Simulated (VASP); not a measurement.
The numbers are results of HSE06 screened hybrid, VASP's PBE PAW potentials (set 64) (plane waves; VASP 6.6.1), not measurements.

The input files of a VASP run:

**INCAR**
```
AEXX = 0.25
ALGO = Normal
EDIFF = 1E-5
ENCUT = 400
GGA = PE
HFSCREEN = 0.2
ISIF = 0
ISMEAR = 0
ISPIN = 2
ISYM = 0
LASPH = T
LCHARG = F
LHFCALC = T
LMAXMIX = 4
LORBIT = 10
LREAL = Auto
LWAVE = F
NELECT = 763.0
NELM = 50
NELMIN = 4
NUPDOWN = 1
PREC = Normal
PRECFOCK = Fast
SIGMA = 0.05
SYSTEM = Zr32O63
```

### POSCAR
```
Zr32O63
1
   10.3674804413     0.0000000000    -0.0163799211
    0.0000000000    10.5040182350     0.0000000000
   -1.7745291979     0.0000000000    10.5784995491
Zr O
32 63
Direct
  0.3619767281   0.4776947391   0.3948229199
  0.1380184794   0.0216886719   0.1048783659
  0.1386066890   0.2282668776   0.3551167844
  0.3615646433   0.2714384022   0.1455965942
  0.3611530579   0.4778611408   0.8951539888
  0.1372150052   0.0222186436   0.6055614337
  0.1383225599   0.2291123146   0.8549520797
  0.3612991472   0.2724231756   0.6456144099
  0.3631539759   0.9783469449   0.3954339817
  0.1370461298   0.5221379980   0.1054691293
  0.1373456634   0.7284997391   0.3569110021
  0.3612961459   0.7723775673   0.1460813776
  0.3612516157   0.9780237572   0.8954770836
  0.1401899180   0.5241297071   0.6042396447
  0.1375212677   0.7282264073   0.8536408077
  0.3596885418   0.7718535283   0.6456674279
  0.8627814932   0.4778184512   0.3965757722
  0.6380000005   0.0216784301   0.1045779865
  0.6388375699   0.2285607451   0.3546794880
  0.8618231655   0.2716991747   0.1454610294
  0.8614494121   0.4783778071   0.8948561572
  0.6375872620   0.0218213519   0.6049265468
  0.6381508884   0.2284117551   0.8547319961
  0.8614074547   0.2727438810   0.6447565596
  0.8613537895   0.9783685203   0.3953420350
  0.6379544418   0.5217936643   0.1047360208
  0.6384220715   0.7282859784   0.3548291278
  0.8613947567   0.7714713553   0.1452183120
  0.8613929682   0.9784346459   0.8954332321
  0.6381734383   0.5222705267   0.6048507037
  0.6370170856   0.7283542460   0.8539985014
  0.8614156549   0.7715932201   0.6457942877
  0.0348805942   0.0822367752   0.4219400860
  0.4655677525   0.4163412090   0.0780973809
  0.4646867867   0.3305392588   0.3289092925
  0.0341076261   0.1662170698   0.1724210446
  0.2752691938   0.1288913788   0.0120335474
  0.2245630199   0.3710566617   0.4885255138
  0.2240695766   0.3795191840   0.2380884281
  0.2755851280   0.1217436344   0.2618551906
  0.0340976523   0.0835491690   0.9219595482
  0.4644642893   0.4186618465   0.5788821010
  0.4660737001   0.3335243478   0.8281989491
  0.0344570615   0.1664799692   0.6720155610
  0.2745497020   0.1281866798   0.5121168386
  0.2240604816   0.3711535210   0.9890106363
  0.2251624001   0.3781491447   0.7396279686
  0.2752402876   0.1213155922   0.7622507067
  0.0364039178   0.5823927493   0.4223657771
  0.4651546824   0.9166135891   0.0783131455
  0.4660268440   0.8338065459   0.3276112098
  0.0328637170   0.6656369438   0.1716163252
  0.2748658456   0.6286311157   0.0129300301
  0.2299940274   0.8651621533   0.4885816341
  0.2249620714   0.8803409615   0.2383454525
  0.2758138322   0.6226517258   0.2682605096
  0.0341360581   0.5832473007   0.9221203389
  0.4660912384   0.9183021451   0.5785889533
  0.4640570613   0.8325057865   0.8295390999
  0.0328133628   0.6668432151   0.6731987277
  0.2236060401   0.8710040717   0.9887309841
  0.2226647848   0.8794840349   0.7388522375
  0.2770175588   0.6209034298   0.7583707504
  0.5345813428   0.0830775034   0.4216861013
  0.9659254691   0.4159980086   0.0771762985
  0.9663589616   0.3336870933   0.3270302082
  0.5346595697   0.1667370720   0.1716709051
  0.7755184441   0.1289719623   0.0117211938
  0.7216911975   0.3716149648   0.4882897097
  0.7245538036   0.3786884843   0.2385670179
  0.7760194499   0.1209894902   0.2612711742
  0.5341612419   0.0830869106   0.9218505953
  0.9641146935   0.4154155236   0.5762578153
  0.9654886633   0.3336542924   0.8272873008
  0.5343669670   0.1680447703   0.6718382998
  0.7752163672   0.1293622675   0.5114433040
  0.7246210760   0.3711248613   0.9887031659
  0.7241453466   0.3790966007   0.7386791311
  0.7749062114   0.1209481298   0.7619879286
  0.5327219088   0.5846905088   0.4227539499
  0.9653143010   0.9167392699   0.0783168881
  0.9631277884   0.8326726274   0.3285178959
  0.5334237312   0.6659478638   0.1726768832
  0.7747444643   0.6288544838   0.0114721467
  0.7243332337   0.8715179628   0.4882213244
  0.7234125562   0.8789188928   0.2380796262
  0.7748916266   0.6210364033   0.2615747348
  0.5336566248   0.5833607281   0.9222021397
  0.9657653671   0.9165637648   0.5779919027
  0.9652533569   0.8334503010   0.8285442094
  0.5331564137   0.6671736244   0.6709936486
  0.7755742008   0.6293155319   0.5108356116
  0.7239263473   0.8710804000   0.9884625839
  0.7236739839   0.8791345742   0.7387921081
  0.7748529747   0.6210415506   0.7617704405
```

### KPOINTS
```
K-points
0
gamma
 1 1 1
0 0 0
```

POTCAR, in this order: Zr_sv O (PBE.64 set). Program: vasp_gam. Read from the step before: WAVECAR. The INCAR's line for the spin-polarised start is left out here.

Output

File OSZICAR:
```
       N       E                     dE             d eps       ncg     rms          rms(c)
DAV:   1    -0.109345013837E+04   -0.10935E+04   -0.28880E+01  1968   0.969E+00    0.147E+01
DAV:   2    -0.109317698597E+04    0.27315E+00   -0.18272E+00  1904   0.284E+00    0.970E+00
DAV:   3    -0.109294692707E+04    0.23006E+00   -0.84440E-01  2168   0.164E+00    0.479E+00
DAV:   4    -0.109293473499E+04    0.12192E-01   -0.13913E-01  2368   0.589E-01    0.241E+00
DAV:   5    -0.109292202693E+04    0.12708E-01   -0.35661E-02  2080   0.296E-01    0.121E+00
DAV:   6    -0.109292031244E+04    0.17145E-02   -0.76561E-03  2232   0.127E-01    0.654E-01
DAV:   7    -0.109291971689E+04    0.59555E-03   -0.16457E-03  2408   0.639E-02    0.358E-01
DAV:   8    -0.109291961723E+04    0.99654E-04   -0.61316E-04  2136   0.381E-02    0.195E-01
DAV:   9    -0.109291960930E+04    0.79331E-05   -0.18432E-04  2104   0.225E-02    0.111E-01
DAV:  10    -0.109291961689E+04   -0.75902E-05   -0.72402E-05  1768   0.153E-02
   1 F= -.10929196E+04 E0= -.10929196E+04  d E =-.365309E-11  mag=     1.0000
```

File OUTCAR:
```
------------------------ aborting loop because EDIFF is reached ----------------------------------------
  volume of cell :     1151.70
      direct lattice vectors                 reciprocal lattice vectors
    10.367480441  0.000000000 -0.016379921     0.096481021  0.000000000  0.016184563
     0.000000000 10.504018235  0.000000000     0.000000000  0.095201663  0.000000000
    -1.774529198  0.000000000 10.578499549     0.000149393  0.000000000  0.094556425
 POSITION                                       TOTAL-FORCE (eV/Angst)
 -----------------------------------------------------------------------------------
      3.05216      5.01771      4.17070        -0.006530      0.120541      0.237275
      1.24479      0.22782      1.10720        -0.173000     -0.027267     -0.098409
      0.80684      2.39772      3.75433        -0.143958      0.082240      0.008231
      3.49015      2.85119      1.53427         0.173111      0.035872      0.164043
      2.15577      5.01946      9.46347         0.119175      0.071308     -0.099803
      0.34799      0.23339      6.40368        -0.143733     -0.100641     -0.103382
     -0.08308      2.40660      9.04184        -0.139713      0.050639     -0.214999
      2.60010      2.86154      6.82371         0.121467      0.170149      0.039773
      3.06328     10.27657      4.17715         0.095375     -0.109904      0.228423
      1.23367      5.48455      1.11346        -0.187259      0.055132     -0.080941
      0.79058      7.65217      3.77333        -0.095430     -0.124577      0.226942
      3.48651      8.11307      1.53940         0.130308     -0.010306      0.143798
      2.15622     10.27318      9.46689         0.169692     -0.086426      0.001828
      0.38118      5.50547      6.38965         0.183999      0.313482     -0.360929
     -0.08906      7.64930      9.02799        -0.171004     -0.065593     -0.334944
      2.58331      8.10756      6.82430        -0.123494     -0.238169     -0.039069
      8.24113      5.01901      4.18104         0.318890      0.107508      0.290947
      6.42888      0.22771      1.09583        -0.202222     -0.006450     -0.113738
      5.99375      2.40081      3.74151        -0.233759      0.057364     -0.041603
      8.67681      2.85393      1.52464         0.212309      0.026797      0.146767
      7.34311      5.02489      9.45212         0.215132      0.032965      0.029995
      5.53671      0.22921      6.38877        -0.257356     -0.058792     -0.120907
      5.09927      2.39924      9.03133        -0.208654      0.029897     -0.192043
      7.78649      2.86491      6.80645         0.252362      0.135517      0.052196
      8.22852     10.27680      4.16802         0.233679     -0.074918      0.171436
      6.42812      5.48093      1.09750        -0.209399      0.020879     -0.116605
      5.98917      7.64993      3.74310        -0.204099     -0.063213     -0.005834
      8.67280      8.10355      1.52208         0.234930     -0.026959      0.170122
      7.34150     10.27750      9.45823         0.223166     -0.069950      0.043740
      5.54293      5.48594      6.38796        -0.254030      0.068918     -0.124437
      5.08882      7.65065      9.02359        -0.239492     -0.032678     -0.239329
      7.78473      8.10483      6.81742         0.370093     -0.147524      0.132959
     -0.38712      0.86382      4.46292         0.020558      0.008788      0.073156
      4.68818      4.37326      0.81853        -0.028039     -0.009649     -0.055315
      4.23397      3.47199      3.47176         0.072244     -0.119368     -0.175315
      0.04764      1.74595      1.82340         0.034959     -0.000166      0.055752
      2.83249      1.35388      0.12279        -0.151845      0.014979      0.018709
      1.46125      3.89759      5.16419         0.126270     -0.305200     -0.116095
      1.90054      3.98648      2.51495         0.156315     -0.030838     -0.070684
      2.39245      1.27880      2.76552        -0.139108      0.019843     -0.036762
     -1.28254      0.87760      9.75239         0.025951     -0.007744      0.113535
      3.78808      4.39763      6.11610         0.060047     -0.068184     -0.057342
      3.36235      3.50335      8.75347         0.007392     -0.029740     -0.053359
     -0.83528      1.74871      7.10835         0.054661     -0.008951      0.099414
      1.93762      1.34648      5.41293        -0.125592     -0.007668     -0.019424
      0.56791      3.89860     10.45858         0.132860     -0.027242      0.043071
      1.02188      3.97209      7.82047         0.179077     -0.147000      0.174045
      1.50091      1.27430      8.05896        -0.146726     -0.020021      0.020180
     -0.37208      6.11746      4.46740        -0.136329     -0.125517     -0.054149
      4.68351      9.62813      0.82082        -0.026952      0.015378     -0.072045
      4.25017      8.75832      3.45800        -0.005572      0.002670     -0.136342
      0.03618      6.99186      1.81490         0.001324     -0.024694     -0.011787
      2.82672      6.60315      0.13228        -0.148537     -0.006176      0.047704
      1.51746      9.08768      5.16469         0.214796      0.324458     -0.118841
      1.90934      9.24712      2.51765         0.170448      0.064242     -0.078304
      2.38346      6.54035      2.83328        -0.090262     -0.003222     -0.156137
     -1.28242      6.12644      9.75409        -0.005547     -0.045563      0.146255
      3.80547      9.64586      6.11297         0.073786      0.147895     -0.161793
      3.33906      8.74466      8.76768        -0.028777      0.053894      0.028348
     -0.85442      7.00453      7.12089        -0.278374      0.216360      0.288579
      0.56370      9.14904     10.45563         0.158359      0.044448      0.055677
      0.99736      9.23812      7.81230         0.077984      0.084356      0.108158
      1.52622      6.52198      8.01789        -0.135999     -0.041522      0.298539
      4.79397      0.87265      4.45205         0.088805      0.016505      0.082602
      9.87726      4.36965      0.80059        -0.068912     -0.022828     -0.086023
      9.43838      3.50506      3.44366        -0.029798     -0.069153     -0.158514
      5.23844      1.75141      1.80726         0.049311     -0.016433      0.062689
      8.01937      1.35472      0.11129        -0.162330     -0.001786      0.004668
      6.61564      3.90345      5.15355         0.129093     -0.095001     -0.049298
      7.08845      3.97775      2.51181         0.143728     -0.015177     -0.039969
      7.58173      1.27088      2.75115        -0.147288     -0.000434     -0.036669
      3.90206      0.87275      9.74305         0.063039      0.006204      0.114689
      8.97285      4.36353      6.08015        -0.281026     -0.137354     -0.113258
      8.54164      3.50471      8.73564        -0.048495     -0.011753     -0.055962
      4.34784      1.76515      7.09829         0.085675     -0.025154      0.111117
      7.12947      1.35882      5.39760        -0.128659     -0.002769     -0.026219
      5.75801      3.89830     10.44713         0.133892     -0.006202      0.028334
      6.19676      3.98204      7.80226         0.138286     -0.024339      0.067958
      6.68166      1.27044      8.04800        -0.144380     -0.018998      0.033162
      4.77279      6.14160      4.46338         0.134570      0.012212      0.040328
      9.86890      9.62945      0.81266        -0.051356      0.009750     -0.084853
      9.40224      8.74641      3.45945        -0.157006      0.085484     -0.136583
      5.22384      6.99513      1.81792         0.046796      0.009516      0.074236
      8.01179      6.60550      0.10867        -0.143472     -0.001853      0.024441
      6.64315      9.15444      5.15278         0.141887      0.021254     -0.041326
      7.07749      9.23218      2.50668         0.136119      0.021976     -0.025779
      7.56950      6.52338      2.75438        -0.167004      0.018523     -0.061824
      3.89620      6.12763      9.74677         0.064321     -0.012542      0.131659
      8.98689      9.62760      6.09847        -0.046079      0.083103     -0.127504
      8.53697      8.75458      8.74894        -0.110305      0.072194     -0.029113
      4.33679      7.00800      7.08937         0.184290     -0.057064      0.170406
      7.13426      6.61034      5.39117        -0.139462      0.030049     -0.074471
      5.75124      9.14984     10.44459         0.146432      0.024440      0.040546
      6.19167      9.23445      7.80346         0.115399      0.043217      0.068222
      6.68149      6.52343      8.04570        -0.156001     -0.040271      0.093376
 -----------------------------------------------------------------------------------
    total drift:                                0.023080     -0.014815      0.060464
  FREE ENERGIE OF THE ION-ELECTRON SYSTEM (eV)
  ---------------------------------------------------
  free  energy   TOTEN  =     -1092.9196168913 eV

  energy  without entropy=    -1092.9196168913  energy(sigma->0) =    -1092.91961689
...
```
(Selected blocks of OUTCAR.)

The cell is charged, with a uniform compensating background. The supercell is sampled at Γ alone, which is coarse: total energies, pressure and levels can be off, energies of defects by several tenths of an eV. The run has a spin-polarised start.

The cell is a supercell of monoclinic ZrO2 (baddeleyite, P2_1/c) with one oxygen vacancy, charge -1. The cell's shape comes from a PBE relaxation.
